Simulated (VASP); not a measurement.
A convergence study with VASP on I (space group no. 64 when undisturbed): one setting is varied, all else stays as given below, so the limit is that of these other settings. One atom is moved off its site, so that forces are finite.

```
I
1.0
    2.40218    -3.64590     0.00000
    2.40218     3.64590     0.00000
    0.00000     0.00000     9.81937
I
4
Cartesian
  4.06450   0.00000   8.72050
  3.14206   0.00000   3.76082
  1.66231   0.00000   6.05855
  0.73987   0.00000   1.14887
```

These are PBE GGA, VASP's PBE PAW potentials (set 64) (plane waves; VASP) values and carry that method's errors. The tightest run used: 300 eV cut-off, 18×18×8 Γ-centred mesh, Fermi-Dirac smearing of 0.020 eV, potentials I.

Unless said otherwise, spin-orbit coupling is left out, though it shifts the bands of the heavy elements here. Gaps are read on the run's mesh, which can miss a band edge.

### Question
The settings run are 2×2×1 mesh; 3×3×1 mesh; 3×3×2 mesh; 4×4×2 mesh; 5×5×2 mesh; 7×7×3 mesh; 8×8×4 mesh; 9×9×4 mesh; 10×10×4 mesh; 11×11×5 mesh; 12×12×5 mesh; 13×13×6 mesh; 15×15×6 mesh; 16×16×7 mesh; 18×18×8 mesh. From which on does the stress (every component) stay within 0.1 GPa of the tightest run?

### Answer
From 4×4×2 mesh on: it is off by 0.04 there and by no more than 0.1 in any finer run, while 3×3×2 mesh is off by 0.20.
```json
[
 {"setting": "2×2×1 mesh", "E (eV/atom)": "-1.5063", "pressure (GPa)": "1.02", "largest force (eV/Å)": "0.917", "gap on the mesh (eV)": "1.256", "irreducible k-points": "3", "difference judged (GPa)": "2.35"},
 {"setting": "3×3×1 mesh", "E (eV/atom)": "-1.5311", "pressure (GPa)": "0.67", "largest force (eV/Å)": "0.912", "gap on the mesh (eV)": "1.304", "irreducible k-points": "4", "difference judged (GPa)": "0.88"},
 {"setting": "3×3×2 mesh", "E (eV/atom)": "-1.4839", "pressure (GPa)": "1.05", "largest force (eV/Å)": "0.778", "gap on the mesh (eV)": "1.301", "irreducible k-points": "8", "difference judged (GPa)": "0.20"},
 {"setting": "4×4×2 mesh", "E (eV/atom)": "-1.4803", "pressure (GPa)": "1.09", "largest force (eV/Å)": "0.760", "gap on the mesh (eV)": "1.203", "irreducible k-points": "14", "difference judged (GPa)": "0.04"},
 {"setting": "5×5×2 mesh", "E (eV/atom)": "-1.4809", "pressure (GPa)": "1.08", "largest force (eV/Å)": "0.767", "gap on the mesh (eV)": "1.273", "irreducible k-points": "18", "difference judged (GPa)": "0.03"},
 {"setting": "7×7×3 mesh", "E (eV/atom)": "-1.4819", "pressure (GPa)": "1.07", "largest force (eV/Å)": "0.772", "gap on the mesh (eV)": "1.258", "irreducible k-points": "44", "difference judged (GPa)": "0.00"},
 {"setting": "8×8×4 mesh", "E (eV/atom)": "-1.4819", "pressure (GPa)": "1.07", "largest force (eV/Å)": "0.772", "gap on the mesh (eV)": "1.198", "irreducible k-points": "78", "difference judged (GPa)": "0.00"},
 {"setting": "9×9×4 mesh", "E (eV/atom)": "-1.4819", "pressure (GPa)": "1.07", "largest force (eV/Å)": "0.772", "gap on the mesh (eV)": "1.231", "irreducible k-points": "95", "difference judged (GPa)": "0.00"},
 {"setting": "10×10×4 mesh", "E (eV/atom)": "-1.4819", "pressure (GPa)": "1.07", "largest force (eV/Å)": "0.772", "gap on the mesh (eV)": "1.194", "irreducible k-points": "117", "difference judged (GPa)": "0.00"},
 {"setting": "11×11×5 mesh", "E (eV/atom)": "-1.4819", "pressure (GPa)": "1.07", "largest force (eV/Å)": "0.772", "gap on the mesh (eV)": "1.221", "irreducible k-points": "168", "difference judged (GPa)": "0.00"},
 {"setting": "12×12×5 mesh", "E (eV/atom)": "-1.4819", "pressure (GPa)": "1.07", "largest force (eV/Å)": "0.772", "gap on the mesh (eV)": "1.225", "irreducible k-points": "199", "difference judged (GPa)": "0.00"},
 {"setting": "13×13×6 mesh", "E (eV/atom)": "-1.4819", "pressure (GPa)": "1.07", "largest force (eV/Å)": "0.772", "gap on the mesh (eV)": "1.206", "irreducible k-points": "280", "difference judged (GPa)": "0.00"},
 {"setting": "15×15×6 mesh", "E (eV/atom)": "-1.4819", "pressure (GPa)": "1.07", "largest force (eV/Å)": "0.772", "gap on the mesh (eV)": "1.200", "irreducible k-points": "368", "difference judged (GPa)": "0.00"},
 {"setting": "16×16×7 mesh", "E (eV/atom)": "-1.4819", "pressure (GPa)": "1.07", "largest force (eV/Å)": "0.772", "gap on the mesh (eV)": "1.206", "irreducible k-points": "481", "difference judged (GPa)": "0.00"},
 {"setting": "18×18×8 mesh", "E (eV/atom)": "-1.4819", "pressure (GPa)": "1.07", "largest force (eV/Å)": "0.772", "gap on the mesh (eV)": "1.188", "irreducible k-points": "695", "difference judged (GPa)": "0.00"}
]
```

Left out are rungs that failed or repeat a setting and relaxations that didn't move; long series are thinned to 24 rows.

The structure is a typed I crystal (space group no. 64). The cell was not relaxed at this level, it is distorted from the ideal structure.
